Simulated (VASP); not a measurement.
# YSb (F-43m) in VASP: settings compared, part 2 of 2

VASP 6.6.1. Earlier steps stand in the parts before.

### 5 Single point, PBE, non-collinear spin, zero start, spin-orbit coupling

INCAR

```
SYSTEM = YSb
ALGO = Normal
EDIFF = 1E-6
ENCUT = 500
GGA = PE
GGA_COMPAT = .False.
ISIF = 2
ISMEAR = 0
LASPH = .True.
LCHARG = .False.
LMAXMIX = 4
LORBIT = 11
LORBMOM = .True.
LREAL = .False.
LSORBIT = .True.
LWAVE = .False.
MAGMOM = 0 0 0 0 0 0
NBANDS = 28
NELM = 200
PREC = Accurate
SIGMA = 0.01
```

KPOINTS

```
k-points
0
Gamma
  4 4 4
  0 0 0
```

POSCAR

```
YSb
1.0
    0.0000000000      3.4682596704      3.4682596704
    3.4682596704      0.0000000000      3.4682596704
    3.4682596704      3.4682596704      0.0000000000
Y Sb
1 1
Direct
    0.0000000000      0.0000000000      0.0000000000
    0.2500000000      0.2500000000      0.2500000000
```

Potentials or basis: VASP PAW PBE potentials, release 64 (Y_sv, Sb).

Launch:

```sh
$ cat potpaw_PBE.64/Y_sv/POTCAR potpaw_PBE.64/Sb/POTCAR > POTCAR
$ mpirun -np 1 vasp_ncl > vasp.out
```

OUTCAR:

```text
SYSTEM = YSb
   EDIFF = 1E-6
   ENCUT = 500
   GGA = PE
   ISIF = 2
   ISMEAR = 0
   LASPH = .True.
   LORBIT = 11
   LREAL = .False.
   LSORBIT = .True.
   NELM = 200
   PREC = Accurate

 ion  position               nearest neighbor table
   1  0.000  0.000  0.000-   2 3.00   2 3.00   2 3.00   2 3.00
   2  0.250  0.250  0.250-   1 3.00   1 3.00   1 3.00   1 3.00

  LATTYP: Found a face centered cubic cell.
 ALAT       =     6.9365193408

  Lattice vectors:

 A1 = (   0.0000000000,   3.4682596704,   3.4682596704)
 A2 = (   3.4682596704,   0.0000000000,   3.4682596704)
 A3 = (   3.4682596704,   3.4682596704,   0.0000000000)

Analysis of symmetry for initial positions (statically):
=====================================================================
 Subroutine PRICEL returns:
 Original cell was already a primitive cell.

[... 564 lines left out ...]
     0.0000000     0.0000000     0.0000000     0.0000000     0.0000000     0.0000000     0.0000000
     0.0000000     0.0000000     0.0000000     0.0000000     0.0000000     0.0000000     0.0000000
     0.0000000     0.0000000     0.0000000     0.0000000     0.0000000     0.0000000     0.0000000
     0.0000000     0.0000000     0.0000000     0.0000000     0.0000000     0.0000000     0.0000000
     0.0000000     0.0000000     0.0000000     0.0000000     0.0000000     0.0000000     0.0000000
     0.0000000     0.0000000     0.0000000     0.0000000     0.0000000     0.0000000     0.0000000

 Ion:    2  E_soc:     -0.1231796
 l=   1
     0.0000000    -0.0205154    -0.0205154
    -0.0205154     0.0000000    -0.0205154
    -0.0205154    -0.0205154     0.0000000
 l=   2
     0.0000000    -0.0000072     0.0000000    -0.0000072    -0.0000074
    -0.0000072     0.0000000    -0.0000055    -0.0000072    -0.0000018
     0.0000000    -0.0000055     0.0000000    -0.0000055     0.0000000
    -0.0000072    -0.0000072    -0.0000055     0.0000000    -0.0000018
    -0.0000074    -0.0000018     0.0000000    -0.0000018     0.0000000
 l=   3
     0.0000000     0.0000000     0.0000000     0.0000000     0.0000000     0.0000000     0.0000000
     0.0000000     0.0000000     0.0000000     0.0000000     0.0000000     0.0000000     0.0000000
     0.0000000     0.0000000     0.0000000     0.0000000     0.0000000     0.0000000     0.0000000
     0.0000000     0.0000000     0.0000000     0.0000000     0.0000000     0.0000000     0.0000000
     0.0000000     0.0000000     0.0000000     0.0000000     0.0000000     0.0000000     0.0000000
     0.0000000     0.0000000     0.0000000     0.0000000     0.0000000     0.0000000     0.0000000
     0.0000000     0.0000000     0.0000000     0.0000000     0.0000000     0.0000000     0.0000000

 total charge

# of ion       s       p       d       f       tot
--------------------------------------------------
    1        2.212   6.261   0.868   0.022   9.363
    2        1.113   1.466   0.005   0.000   2.584
--------------------------------------------------
tot          3.326   7.727   0.873   0.022  11.948

 magnetization (x)

# of ion       s       p       d       f       tot
--------------------------------------------------
    1       -0.000   0.000  -0.000  -0.000   0.000
    2        0.000  -0.000   0.000   0.000  -0.000
--------------------------------------------------
tot         -0.000   0.000  -0.000  -0.000   0.000

 magnetization (y)

# of ion       s       p       d       f       tot
--------------------------------------------------
    1        0.000   0.000   0.000   0.000   0.000
    2        0.000  -0.000  -0.000   0.000  -0.000
--------------------------------------------------
tot          0.000  -0.000   0.000   0.000   0.000

 magnetization (z)

# of ion       s       p       d       f       tot
--------------------------------------------------
    1        0.000   0.000  -0.000  -0.000   0.000
    2        0.000  -0.000   0.000   0.000  -0.000
--------------------------------------------------
tot          0.000   0.000  -0.000  -0.000   0.000
```

stdout:

```text
POSCAR found type information on POSCAR Y Sb
 POSCAR found :  2 types and       2 ions
 scaLAPACK will be used
 LDA part: xc-table for (Slater+PW92), standard interpolation
 POSCAR, INCAR and KPOINTS ok, starting setup
 FFT: planning ... GRIDC
 FFT: planning ... GRID_SOFT
 FFT: planning ... GRID
 WAVECAR not read
 entering main loop
```

Run time: 1.8 min. Hardware: 1 thread of Intel Xeon 8481C, shared host; peak memory 0.4 GiB.

Results:

```yaml
Free_energy: -11.9383 eV
Pressure: 0.3 GPa
Net_moment: 0.00 μB per cell
Valence_electrons_inside_the_program's_atomic_spheres: Y 9.36; Sb 2.58
```

Moments on the atoms (μB; x, y, z):
```
Y   0.00 0.00 0.00
Sb  0.00 0.00 0.00
```

Caveat: the k points lie up to 0.39 Å⁻¹ apart; the structure was generated, so it needn't be the stable form of YSb.

### 6 Overview

| level | potentials or basis | spin | k mesh | cutoff (eV) | gap on the mesh (eV) | pressure (GPa) |
| --- | --- | --- | --- | --- | --- | --- |
| r2SCAN | VASP PAW PBE potentials, release 64 (Y_sv, Sb) | off | 6 × 6 × 6 | 550 | 1.74 | 0.0 |
| LDA | VASP PAW LDA potentials, release 64 (Y_sv, Sb) | off | 4 × 4 × 4 | 500 | 1.36 | -2.3 |
| PBE | VASP PAW PBE potentials, release 64 (Y_sv, Sb) | non-collinear, zero start, SOC | 4 × 4 × 4 | 500 | - | 0.3 |

Alike in all rows: task single point; cell as given; smearing gaussian 0.01 eV.

Caveats: some runs use coarse meshes; the structure was generated, so it needn't be the stable form of YSb; spin-orbit coupling is left out, which moves the levels of the heavy elements (at least some runs); the PAW data sets were made with another functional, which shifts forces and pressure a little (at least some runs).

Total energies depend on the potentials used, so only differences within one code and one set of settings carry meaning.
